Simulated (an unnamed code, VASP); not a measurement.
**Cross-check of InAs (buckled honeycomb sheet of InAs) between VASP and the unnamed code**

Wanted: the spread between two codes on one cell, functional and k mesh. Of the first pair: The structure shown is the start of the unnamed-code relaxation below; VASP solves that cell, so the two are compared at the walk's first step.

Method: plane waves, with VASP 6.6.1 beside it; PBE, in the unnamed code.

## Step 1: The starting structure

The cell holds 2 atoms: 1 In and 1 As. Its edges and angles: a = 4.361 Å, b = 4.361 Å, c = 13.600 Å, α = 90.0°, β = 90.0°, γ = 120.0°. As first built, before any earlier steps moved the atoms or strained the cell (in the runner's words): own sheet built from covalent radii; start for a relaxation. Vacuum lies along c.

Structure file:

```cif
data_structure
_symmetry_space_group_name_H-M 'P 1'
_symmetry_Int_Tables_number 1
_cell_length_a 4.3615
_cell_length_b 4.3615
_cell_length_c 13.6000
_cell_angle_alpha 90.000
_cell_angle_beta 90.000
_cell_angle_gamma 120.000
_cell_volume 224.05
loop_
_atom_site_label
_atom_site_type_symbol
_atom_site_fract_x
_atom_site_fract_y
_atom_site_fract_z
_atom_site_occupancy
In1 In 0.33333 0.66667 0.52462 1
As2 As 0.66667 0.33333 0.47538 1
```

## Step 2: unnamed code: relaxation, PBE

The unnamed code runs on its PAW soft_1 files.

The two programs are compared at the cell with which this relaxation starts, whose forces are those of its first step.

File input.yaml:

```yaml
crystal:
  lattice:
    - [4.3614925652, 0.0, 0.0]
    - [-2.1807462826, 3.7771633599, 0.0]
    - [0.0, 0.0, 13.6]
  atoms:
    - { symbol: In, position: [0.3333333333, 0.6666666667, 0.5246153087] }
    - { symbol: As, position: [0.6666666667, 0.3333333333, 0.4753846913] }
kpoints:
  mp_grid: { grid: [6, 6, 1] }
scf:
  occupations: { method: fermi_dirac, width: 0.05 }
  max_iter: 100
  lower_state_search: "off"
hamiltonian:
  xc: pbe
  pseudopotentials: { kind: paw, paw: { folder: soft_1 } }
relax:
  adjacent_minimum: "off"
  f_tol: 0.01
  max_steps: 60
  cell: { fix: [c, alpha, beta] }
```

Launch:

```
> dft run input.yaml --threads 4 --pin off --max-ram 10240MiB --backend cpu --events-out ev --progress --plain --runs-dir out
```

Numbers of over 12 decimals in the logs are rounded to 6 here.

Log:

```text
Engine: dft, aarch64-unknown-linux-gnu
Pseudopotentials: kind: paw
Pseudopotential: In, paw, valence charge 13, recommended cutoff 420 eV (normal), soft_1/In.paw
Pseudopotential: As, paw, valence charge 15, recommended cutoff 420 eV (normal), soft_1/As.paw
Functional definition: PBE
  parameter kappa = 0.804
  parameter beta = 0.066725
  exchange = pbe_x(kappa = kappa, mu = beta*pi^2/3)
  correlation = pbe_c(beta = beta)
Crystal: 2 atoms, lattice volume = 224.047 Å³
Basis set: ecut = 420 eV, 4395 PW (Γ), exchange–correlation on 60×60×192 points (8 copies of the dense FFT grid, shifted against one another)
Bands: 18, of which v1, the nominal top of the filled ones, is band 14 counted from 1 (13 counted from 0)
Symmetry: 6 space group operations
Space group: P3m1 (ITA 156), of the structure as read, at distance tolerance 6.1e-5 Å
k-points: 7 of 36 (time reversal used)
Non-local potential: In, projectors of the file, l = 0: 2, l = 1: 2, l = 2: 2, l = 3: 1
Non-local potential: As, projectors of the file, l = 0: 2, l = 1: 2, l = 2: 3, l = 3: 1
PAW form: soft (Blöchl's): semilocal exchange-correlation on the pseudo side does not see the compensation charge
PAW one-centre angular grid: In, 590 points (default); XC on 64 Gauss nodes
PAW one-centre angular grid: As, 590 points (default); XC on 64 Gauss nodes
Initial density: superposition of atomic densities (neutral atoms: chi_scale 0, normalization atom)
Initial wavefunctions: pseudopotential atomic-orbital guess
Functional: x = pbe(κ = 0.804, μ = 0.219515), c = pbe(β = 0.066725)
SCF iter   1: F=—  HF=-10454.167218 eV  |F-HF|=—  |Δ(HF+E_count)|=         —  Δρ=1.70e-2  dr2=1.69e0  ethr=3.10e-3  ⟨swp⟩=6.9  Hψ=734  notcnv=0
preconditioner: auto → Resta (q_TF=auto, 1.929 Å⁻¹)  ε∞=1.6  [insulator: Δε(μ)=1.062 eV  Ē_g=13.531 eV  σ=0.050 eV  W_gap=1.00  n_scr=38 (ndim 8)  ℏωp=10.5 eV  f_vac=0.648  D(μ)=0.00/eV (n_scr^D=0)  ε∞_Penn≈1.6  vacuum switching on, ρ_ref=1.3e-2 e/Å³]
SCF iter   2: F=—  HF=-10453.793695 eV  |F-HF|=—  |Δ(HF+E_count)|=   3.74e-1  Δρ=8.11e-3  dr2=3.05e-1  ethr=3.10e-3  ⟨swp⟩=4.0  Hψ=304  notcnv=0
SCF iter   3: F=—  HF=-10453.739990 eV  |F-HF|=—  |Δ(HF+E_count)|=   5.37e-2  Δρ=4.20e-3  dr2=5.81e-2  ethr=1.09e-3  ⟨swp⟩=4.0  Hψ=268  notcnv=0
SCF iter   4: F=—  HF=-10453.734070 eV  |F-HF|=—  |Δ(HF+E_count)|=   5.92e-3  Δρ=1.75e-3  dr2=9.32e-3  ethr=2.07e-4  ⟨swp⟩=2.1  Hψ=174  notcnv=0
SCF iter   5: F=—  HF=-10453.733052 eV  |F-HF|=—  |Δ(HF+E_count)|=   1.02e-3  Δρ=4.09e-4  dr2=3.56e-4  ethr=3.33e-5  ⟨swp⟩=2.0  Hψ=164  notcnv=0
SCF iter   6: F=—  HF=-10453.733156 eV  |F-HF|=—  |Δ(HF+E_count)|=   1.04e-4  Δρ=1.04e-4  dr2=2.03e-5  ethr=1.27e-6  ⟨swp⟩=2.7  Hψ=237  notcnv=0
SCF iter   7: F=—  HF=-10453.733213 eV  |F-HF|=—  |Δ(HF+E_count)|=   5.75e-5  Δρ=2.81e-5  dr2=1.81e-6  ethr=7.26e-8  ⟨swp⟩=2.0  Hψ=189  notcnv=0
SCF iter   8: F=—  HF=-10453.733214 eV  |F-HF|=—  |Δ(HF+E_count)|=   9.31e-7  Δρ=6.71e-6  dr2=1.04e-7  ethr=6.46e-9  ⟨swp⟩=2.0  Hψ=225  notcnv=0
SCF iter   9: F=-10453.733214 eV  HF=-10453.733214 eV  |F-HF|=2.60e-10  |Δ(HF+E_count)|=   7.29e-8  Δρ=1.26e-6  dr2=4.62e-9  ethr=3.57e-10  ⟨swp⟩=4.9  Hψ=428  notcnv=0
SCF 1 converged in 9 iterations: F = -10453.733214 eV  dr2 = 4.62e-9
  greatest PAW one-centre occupation: 0.999 electrons in one spin orbital (limit 2), on the As atom at site 1 (counted from 0), in its partial waves of l = 2
relax step   1: F+E_penalty+E_count = -10453.73321441 eV  Δ(F+E_penalty+E_count) = +0.000e0 eV  max|allowed force component| = 1.036e-2 eV/Å  Δτ_max = 0.0000 Å  P = -0.026 GPa  Ω = 224.047 Å³  fix = [c, alpha, beta]  reactions: c -0.009 GPa  (9 SCF iters, dr2 threshold 1.00e-7 eV, accepted)
[...]
relax step   2: F+E_penalty+E_count = -10453.73326655 eV  Δ(F+E_penalty+E_count) = -5.214e-5 eV  max|allowed force component| = 3.235e-3 eV/Å  Δτ_max = 0.0021 Å  P = -0.002 GPa  Ω = 223.808 Å³  energy of the carried Pulay correction = +9.115e-6 eV  fix = [c, alpha, beta]  reactions: c -0.002 GPa  (5 SCF iters, dr2 threshold 6.70e-9 eV, accepted)
[...]
relax step   3: F+E_penalty+E_count = -10453.73325042 eV  Δ(F+E_penalty+E_count) = +1.613e-5 eV  max|allowed force component| = 3.214e-3 eV/Å  Δτ_max = 0.0000 Å  P = -0.002 GPa  Ω = 223.808 Å³  fix = [c, alpha, beta]  reactions: c -0.002 GPa  stress off target by 2.57e-3 GPa on what of the cell is left free  SCF on the basis re-selected at this cell (its energy is not comparable with the rows above)  (5 SCF iters)
basis re-selected at this cell: Δ(F+E_penalty+E_count) = +1.613e-5 eV, ΔP = -0.000 GPa vs the last step (what re-selecting the basis moved, of the pressure what is left beyond the Pulay correction that the steps carried, after the strain that the cell walked since its last selection, with what the two solves' SCF thresholds leave and, on support functions, any second-order correction that the steps lacked; it is no m [...]
SCF converged after 5 iterations
Free energy (F): -10453.733250 eV
Harris-Foulkes:  -10453.733250 eV  (|F-HF|=9.09e-12)
Internal energy: -10453.733217 eV  (E = F + TS)
E sigma→0 (E₀):  -10453.733234 eV
Entropy (-TS):   -0.000033 eV (-0.017 meV/atom)
Fermi energy:    -1.572175 eV
--- Per-component energies (eV) ---
  E_band       = -570.606587
  E_kinetic    = 313.557125
  E_local      = -10299.520305  (includes V_loc(G=0)·N_el)
  E_nonlocal   = -66.454547
  E_hartree    = 5015.624967
  E_xc         = -212.005655
  E_vxc        = -161.136626  (∫ρ·V_xc dr)
  E_paw        = -6221.980671  (= ΣΔE_a)
  E_vpaw       = -388.302304  (= ΣTr[D̂ρ^β])
  E_aug_tail   = 0.000148  (compensation charges beyond the density's cutoff)
  E_ewald      = 1017.045722
  E_smearing   = -0.000033  (= −TS)
  E_closure    = 0.000000  (closes the sum)
  Σ components = -10453.733250   (vs F -10453.733250, Δ=0.00e0)
--- Forces (eV/Å), atoms counted from 1 ---
  atom   1  In     0.00000000    -0.00000000     0.00321397
  atom   2  As     0.00000000     0.00000000    -0.00321342
  max |Σ_I F_I| component: 5.47e-7 eV/Å
--- Stress (GPa, compression-positive) ---
       -0.002568       0.000000      -0.000000
        0.000000      -0.002568      -0.000000
       -0.000000      -0.000000      -0.001990
  P = ⅓ Tr σ = -0.0024 GPa (-0.024 kbar)
--- Relaxed structure (2 steps of the walk, 2 accepted, 1 SCFs on fresh bases) ---
  F+E_penalty+E_count = -10453.73325042 eV   max|allowed force component| = 3.214e-3 eV/Å   (the final SCF, on the basis selected at the relaxed cell)
  cell:  # Å, volume = 223.8080 Å³
    - [4.359162, 0.0, 0]
    - [-2.179581, 3.775145, 0]
    - [0, 0, 13.6]
  atoms:
    - { symbol: In, position: [0.333333, 0.666667, 0.524463] }
    - { symbol: As, position: [0.666667, 0.333333, 0.475537] }
```

It took 2.3 s on 4 threads of Arm Neoverse V1, shared host; peak memory 0.45 GiB.

## Step 3: VASP: single point, PBE, start cell, pair 1

The same cell, functional, mesh and smearing now go to VASP, with its own data sets.

Lines of VASP's logs that name or quote its potential files are left out.

File INCAR:

```
SYSTEM = InAs
PREC = Accurate
ENCUT = 400
EDIFF = 1E-06
NELM = 120
ISMEAR = -1
SIGMA = 0.05
LREAL = .FALSE.
ALGO = Normal
GGA = PE
NBANDS = 15
LORBIT = 11
LWAVE = .FALSE.
LCHARG = .FALSE.
ISIF = 2
LASPH = .TRUE.
GGA_COMPAT = .FALSE.
EFERMI = MIDGAP
```

File POSCAR:

```
InAs
1.0
    4.3614930000      0.0000000000      0.0000000000
   -2.1807460000      3.7771630000      0.0000000000
    0.0000000000      0.0000000000     13.6000000000
In As
1 1
Direct
    0.3333333010      0.6666667549      0.5246152941
    0.6666666343      0.3333334216      0.4753847059
```

File KPOINTS:

```
Automatic mesh
0
Gamma
6 6 1
0 0 0
```

The projector-augmented-wave data sets are In_d and As (PBE family, release 64).

Launch:

```
> mpirun -np 1 vasp_std
```

Log:

```text
[banner, memory and clock lines left out]
running    1 mpi-ranks, on    1 nodes
 distrk:  each k-point on    1 cores,    1 groups
 distr:  one band on    1 cores,    1 groups

 POSCAR found type information on POSCAR InAs
 POSCAR found :  2 types and       2 ions
 LDA part: xc-table for (Slater+PW92), standard interpolation
 POSCAR, INCAR and KPOINTS ok, starting setup
 FFT: planning ... GRIDC
 FFT: planning ... GRID_SOFT
 FFT: planning ... GRID
 WAVECAR not read
 entering main loop
       N       E                     dE             d eps       ncg     rms          rms(c)
DAV:   1     0.111973157827E+03    0.11197E+03   -0.63629E+03   210   0.748E+02
DAV:   2     0.134180909872E+01   -0.11063E+03   -0.10811E+03   266   0.217E+02
DAV:   3    -0.709783230122E+01   -0.84396E+01   -0.84141E+01   252   0.741E+01
DAV:   4    -0.735109122949E+01   -0.25326E+00   -0.25314E+00   267   0.185E+01
DAV:   5    -0.735873399087E+01   -0.76428E-02   -0.76426E-02   344   0.209E+00    0.419E+00
DAV:   6    -0.695273715314E+01    0.40600E+00   -0.85091E-01   329   0.113E+01    0.224E+00
DAV:   7    -0.691795997184E+01    0.34777E-01   -0.21903E-01   280   0.305E+00    0.704E-01
DAV:   8    -0.691213310613E+01    0.58269E-02   -0.19243E-02   280   0.146E+00    0.294E-01
DAV:   9    -0.690996066143E+01    0.21724E-02   -0.40850E-03   280   0.428E-01    0.131E-01
DAV:  10    -0.690920959966E+01    0.75106E-03   -0.83854E-04   273   0.228E-01    0.778E-02
DAV:  11    -0.690833198936E+01    0.87761E-03   -0.84998E-04   266   0.172E-01    0.626E-02
DAV:  12    -0.690850820842E+01   -0.17622E-03   -0.31991E-05   238   0.381E-02    0.349E-02
DAV:  13    -0.690881156726E+01   -0.30336E-03   -0.25124E-04   231   0.492E-02    0.165E-02
DAV:  14    -0.690899035384E+01   -0.17879E-03   -0.39238E-05   238   0.353E-02    0.144E-02
DAV:  15    -0.690921194482E+01   -0.22159E-03   -0.22375E-05   231   0.207E-02    0.617E-03
DAV:  16    -0.690929632471E+01   -0.84380E-04   -0.42939E-06   235   0.101E-02    0.483E-03
DAV:  17    -0.690936500412E+01   -0.68679E-04   -0.49921E-06   219   0.793E-03    0.314E-03
DAV:  18    -0.690937975577E+01   -0.14752E-04   -0.13370E-06   226   0.427E-03    0.766E-04
DAV:  19    -0.690938449775E+01   -0.47420E-05   -0.40469E-07   203   0.214E-03    0.834E-04
DAV:  20    -0.690938599537E+01   -0.14976E-05   -0.13778E-07   189   0.124E-03    0.493E-04
DAV:  21    -0.690938645180E+01   -0.45642E-06   -0.86962E-08   182   0.857E-04
   1 F= -.69093865E+01 E0= -.69093689E+01  d E =-.351605E-04
```

Parts of OUTCAR (step 3):

```text
ion  position               nearest neighbor table
   1  0.333  0.667  0.525-   2 2.61   2 2.61   2 2.61
   2  0.667  0.333  0.475-   1 2.61   1 2.61   1 2.61

  LATTYP: Found a hexagonal cell.
 ALAT       =     4.3614930000
 C/A-ratio  =     3.1181982867

 Subroutine GETGRP returns: Found  6 space group operations
 (whereof  6 operations were pure point group operations)

The static configuration has the point symmetry C_3v.

 Found      7 irreducible k-points:

   k-points           NKPTS =      7   k-points in BZ     NKDIM =      7   number of bands    NBANDS=     15

   dimension x,y,z NGX =    28 NGY =   28 NGZ =   90
   dimension x,y,z NGXF=    56 NGYF=   56 NGZF=  180

   ENCUT  =  400.0 eV  29.40 Ry    5.42 a.u.   7.11  7.11 22.18*2*pi/ulx,y,z

   NELECT =      18.0000    total number of electrons

 k-points in reciprocal lattice and weights: Automatic mesh
   0.00000000  0.00000000  0.00000000       0.028
   0.16666667 -0.00000000  0.00000000       0.167
   0.33333333 -0.00000000  0.00000000       0.167
   0.50000000 -0.00000000  0.00000000       0.083
   0.16666667  0.16666667  0.00000000       0.167
   0.33333333  0.16666667  0.00000000       0.333
   0.33333333  0.33333333  0.00000000       0.056

 average (electrostatic) potential at core
       1-103.4882       2 -56.3402

 E-fermi :  -2.3595

 k-point     1 :       0.0000    0.0000    0.0000
  band No.  band energies     occupation
    ...
      5     -16.6499      2.00000
      6     -13.1094      2.00000
      7      -5.0276      2.00000
      8      -2.7844      1.99959
      9      -2.7844      1.99959
     10      -1.9968      0.00141
     11       0.4828      0.00000
     12       2.1814      0.00000
     13       2.1814      0.00000
     14       2.2114      0.00000
    ...

 k-point     2 :       0.1667   -0.0000    0.0000
  band No.  band energies     occupation
    ...
      5     -16.6410      2.00000
      6     -12.9065      2.00000
      7      -5.4729      2.00000
      8      -3.8863      2.00000
      9      -3.1624      2.00000
     10      -0.7421      0.00000
     11       0.6585      0.00000
     12       1.8638      0.00000
     13       2.4628      0.00000
     14       2.8334      0.00000
    ...

 k-point     3 :       0.3333   -0.0000    0.0000
  band No.  band energies     occupation
    ...
      5     -16.6201      2.00000
      6     -12.4044      2.00000
      7      -6.9709      2.00000
      8      -3.7477      2.00000
      9      -3.6242      2.00000
     10      -0.7050      0.00000
     11       0.2675      0.00000
     12       2.3937      0.00000
     13       3.4346      0.00000
     14       3.7521      0.00000
    ...

  Total       -0.0405207     -0.0405207     -0.0301892     -0.0000000      0.0000000     -0.0000000
  in kB       -0.2897661     -0.2897659     -0.2158851     -0.0000000      0.0000000     -0.0000000
  external PRESSURE =      -0.2651390 kB  Pullay stress =       0.0000000 kB

  energy-cutoff  :      400.00
  volume of cell :      224.05
      direct lattice vectors                 reciprocal lattice vectors
     4.361493000  0.000000000  0.000000000     0.229279286  0.132374453  0.000000000
    -2.180746000  3.777163000  0.000000000     0.000000000  0.264748966  0.000000000
     0.000000000  0.000000000 13.600000000     0.000000000  0.000000000  0.073529412

 POSITION                                       TOTAL-FORCE (eV/Angst)
 -----------------------------------------------------------------------------------
     -0.00000      2.51811      7.13477        -0.000000      0.000000     -0.007278
      2.18075      1.25905      6.46523         0.000000     -0.000000      0.007278
 -----------------------------------------------------------------------------------
    total drift:                                0.000172     -0.000184     -0.000637

  FREE ENERGIE OF THE ION-ELECTRON SYSTEM (eV)
  ---------------------------------------------------
  free  energy   TOTEN  =        -6.9093864518 eV

  energy  without entropy=       -6.9093512913  energy(sigma->0) =       -6.90936887

 total charge
# of ion       s       p       d       tot
------------------------------------------
    1        0.902   0.623   9.869  11.393
    2        1.247   1.486   0.017   2.750
--------------------------------------------------
tot          2.149   2.108   9.886  14.143

[... 3 further parts left out ...]
```

## Step 4: Differences

Known differences besides the potentials themselves: the data sets hold 28 valence electrons in the unnamed code (on its PAW soft_1 files) and 18 in VASP; the cutoff is 420 eV in the unnamed code and 400 eV in VASP. Total energies have different zeros and are not compared.

The largest component of a force difference here is 3 meV/Å. Where the cell holds vacuum, a pressure given here is an average over it and none of the material.

## Step 5: unnamed code: relaxation, PBE

This run makes the geometry at which the two programs are then compared.

The structure compared here is the end of the unnamed-code relaxation.

This is the run of step 2 again, met here at its other cell.

## Step 6: VASP: single point, PBE, cell relaxed in part, pair 2

The same cell, functional, mesh and smearing now go to VASP, with its own data sets.

Edit INCAR of step 3 so:

```diff
@@ -2,3 +2,3 @@
 PREC = Accurate
-ENCUT = 400
+ENCUT = 500
 EDIFF = 1E-06
```

File POSCAR:

```
InAs
1.0
    4.3591618828      0.0000000000      0.0000000000
   -2.1795809414      3.7751449297      0.0000000000
    0.0000000000      0.0000000000     13.6000000000
In As
1 1
Direct
    0.3333333333      0.6666666667      0.5244631673
    0.6666666666      0.3333333334      0.4755368327
```

KPOINTS is that of step 3.

Launch:

```
> mpirun -np 1 vasp_std
```

Log:

```text
[... set-up lines as in an earlier step ...]
 entering main loop
       N       E                     dE             d eps       ncg     rms          rms(c)
DAV:   1     0.120502901516E+03    0.12050E+03   -0.68830E+03   210   0.877E+02
DAV:   2     0.293410514770E+01   -0.11757E+03   -0.11426E+03   259   0.224E+02
DAV:   3    -0.700194839405E+01   -0.99361E+01   -0.99000E+01   245   0.796E+01
DAV:   4    -0.734627926200E+01   -0.34433E+00   -0.34382E+00   273   0.210E+01
[...]
DAV:  18    -0.690952095977E+01   -0.17929E-04   -0.17930E-06   226   0.600E-03    0.162E-03
DAV:  19    -0.690952642755E+01   -0.54678E-05   -0.53021E-07   203   0.254E-03    0.147E-03
DAV:  20    -0.690952729129E+01   -0.86373E-06   -0.51822E-08   189   0.136E-03
   1 F= -.69095273E+01 E0= -.69095096E+01  d E =-.353649E-04
```

Parts of OUTCAR (step 6):

```text
  Total        0.0140338      0.0140338     -0.0113929     -0.0000000      0.0000000      0.0000000
  in kB        0.1004643      0.1004643     -0.0815586     -0.0000000      0.0000000      0.0000000
  external PRESSURE =       0.0397900 kB  Pullay stress =       0.0000000 kB

 POSITION                                       TOTAL-FORCE (eV/Angst)
 -----------------------------------------------------------------------------------
     -0.00000      2.51676      7.13270        -0.000000      0.000000      0.006010
      2.17958      1.25838      6.46730         0.000000      0.000000     -0.006010
 -----------------------------------------------------------------------------------
    total drift:                                0.000001     -0.000000     -0.000751

  FREE ENERGIE OF THE ION-ELECTRON SYSTEM (eV)
  ---------------------------------------------------
  free  energy   TOTEN  =        -6.9095272913 eV

  energy  without entropy=       -6.9094919264  energy(sigma->0) =       -6.90950961

[... 1 part as in an earlier step ...]

[... 2 further parts left out ...]
[key lines of the parts left out:]
E-fermi :  -2.3595
```

## Step 7: Side by side

What differs besides the data sets and the points named for the pairs above, as far as they apply: the data sets hold 28 valence electrons in the unnamed code (on its PAW soft_1 files) and 18 in VASP; the cutoff is 420 eV in the unnamed code and 500 eV in VASP; the unnamed code's pressure holds a Pulay correction, VASP's none. Total energies have different zeros and are not compared.

Compared:

```csv
quantity,unnamed code,VASP,difference
pressure (GPa),0.00,0.00,-0.01
gap on the k mesh (eV),0.796,0.789,+0.007
```

The largest component of a force difference here is 3 meV/Å. A gap on the mesh is an upper bound, since the band edges may lie between its points. Where the cell holds vacuum, a pressure given here is an average over it and none of the material.

## Step 8: Results

| Item | Value |
| --- | --- |
| r.m.s. force difference (single point, PBE, start cell, pair 1) | 1.8 meV/Å |
| difference in gap on the k mesh (single point, PBE, cell relaxed in part, pair 2) | 0.0066 eV |

The r.m.s. force difference is 1.8 meV/Å (single point, PBE, start cell, pair 1), within the 12 meV/Å picked in this series as the mark of a large difference. The data sets hold unlike numbers of valence electrons (28 in the unnamed code and 18 in VASP), so part of the differences may come from the potentials. How closely two codes agree says nothing of how well the functional describes the real material.

[Lines on the potential files, build, host, timing and source positions are cut from VASP's logs without a mark.]

[Logs are printed without paths, hosts, clocks, repeated set-up lines and the standing remarks that a program may print on its own settings, such as how far it seeks lower states.]

[Hosts, paths, dates, database ids (printed as entryN), source tags and the programs' standing remarks are cut or masked in the printed files.]

[VASP runs that did not converge can be left out without a line of their own.]
